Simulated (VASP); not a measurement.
Method: PBE GGA, VASP's PBE PAW potentials (set 64) (plane waves; VASP).

A VASP calculation is set up with these files.

KPOINTS:
```
k-points along high-symmetry lines
15
Line-mode
Reciprocal
  0.000000   0.000000   0.000000 ! GAMMA
 -0.500000  -0.500000   0.000000 ! X

 -0.500000  -0.500000   0.000000 ! X
 -0.375000  -0.375000   0.250000 ! U

 -0.375000   0.000000   0.375000 ! K
  0.000000   0.000000   0.000000 ! GAMMA

  0.000000   0.000000   0.000000 ! GAMMA
  0.000000   0.000000   0.500000 ! L

  0.000000   0.000000   0.500000 ! L
 -0.500000  -0.250000   0.250000 ! W

 -0.500000  -0.250000   0.250000 ! W
 -0.500000  -0.500000   0.000000 ! X
```

### INCAR
```
# general
SYSTEM   =  GaSb
PREC     =  Accurate
ENCUT    =  350   # plane-wave cut-off (eV)
LREAL    =  F   # projection in real space or not
LASPH    =  T
ICHARG   =  11   # fixed density

# electronic loop
EDIFF    =  1E-6
NELM     =  100
ALGO     =  Normal   # blocked Davidson
LMAXMIX  =  4

# smearing
ISMEAR   =  0   # Gaussian
SIGMA    =  0.05   # width (eV)

# functional
GGA      =  PE   # PBE

# output
LWAVE    =  F
LCHARG   =  F
```

POSCAR:
```
GaSb
6.2113750
  0.0000000000   0.4999999788   0.4999999788
  0.4999999788   0.0000000000   0.4999999788
  0.4999999788   0.4999999788   0.0000000000
Ga Sb
1 1
Cartesian
  0.0000000000   0.0000000000   0.0000000000
  0.2499999894   0.2499999894   0.2499999894
```

POTCAR, in this order: Ga_d Sb (PBE.64 set). Program: vasp_std. Read from the step before: CHGCAR.

The resulting files:

**OSZICAR**
```
       N       E                     dE             d eps       ncg     rms          rms(c)
DAV:   1     0.680026645172E+02    0.68003E+02   -0.74161E+03  2348   0.134E+03
DAV:   2    -0.111758630730E+01   -0.69120E+02   -0.67235E+02  2590   0.263E+02
DAV:   3    -0.584593789389E+01   -0.47284E+01   -0.46471E+01  2945   0.645E+01
DAV:   4    -0.592527754846E+01   -0.79340E-01   -0.79130E-01  2726   0.920E+00
DAV:   5    -0.592751458175E+01   -0.22370E-02   -0.22366E-02  3056   0.131E+00
DAV:   6    -0.592761084947E+01   -0.96268E-04   -0.96267E-04  3244   0.236E-01
DAV:   7    -0.592761136955E+01   -0.52007E-06   -0.52009E-06  2719   0.175E-02
   1 F= -.59276114E+01 E0= -.59261143E+01  d E =-.299419E-02
```

File OUTCAR:
```
 val. band max:        4.4203757139   @ k =   0.0000   0.0000   0.0000

 cond. band min:       4.7315595722   @ k =   0.0000   0.0000   0.5000



 k-point     1 :       0.0000    0.0000    0.0000
  band No.  band energies     occupation
      1     -10.5232      2.00000
      2     -10.5232      2.00000
      3     -10.5232      2.00000
      4     -10.4800      2.00000
      5     -10.4800      2.00000
      6      -6.7496      2.00000
      7       4.1378      2.00000
      8       4.4204      1.43478
      9       4.4204      1.43478
     10       4.4204      1.43474
     11       7.2055      0.00000
     12       7.2055      0.00000
     13       7.2055      0.00000

 k-point     2 :      -0.0357   -0.0357    0.0000
  band No.  band energies     occupation
      1     -10.5237      2.00000
      2     -10.5229      2.00000
      3     -10.5229      2.00000
      4     -10.4802      2.00000
      5     -10.4799      2.00000
      6      -6.7331      2.00000
      7       3.6921      2.00000
      8       4.3527      1.98719
      9       4.3527      1.98719
     10       4.8542      0.00000
     11       7.1518      0.00000
     12       7.2949      0.00000
     13       7.2949      0.00000

 k-point     3 :      -0.0714   -0.0714    0.0000
  band No.  band energies     occupation
      1     -10.5253      2.00000
      2     -10.5222      2.00000
      3     -10.5222      2.00000
      4     -10.4805      2.00000
      5     -10.4798      2.00000
      6      -6.6833      2.00000
      7       3.1288      2.00000
      8       4.1729      2.00000
      9       4.1729      2.00000
     10       5.3712      0.00000
     11       7.0189      0.00000
     12       7.5395      0.00000
     13       7.5395      0.00000

 k-point     4 :      -0.1071   -0.1071    0.0000
  band No.  band energies     occupation
      1     -10.5277      2.00000
      2     -10.5209      2.00000
      3     -10.5209      2.00000
      4     -10.4809      2.00000
...
```

The density is held fixed in this step, so its total energy and stress have no physical meaning. Unless said otherwise, spin-orbit coupling is left out, though it shifts the bands of the heavy elements here.

The compound is GaSb in the zinc blende structure. It was relaxed first, which changed the volume by +6 %.

PBE closes the gap here. At Γ the single s-like level (band 7, 4.1378 eV) lies below the threefold p-like level (bands 8 to 10, 4.4204 eV), and the 18 electrons fill only nine bands, so the threefold level is partly filled. The lines "val. band max" and "cond. band min" count all of it as valence band, so their difference isn't a band gap.
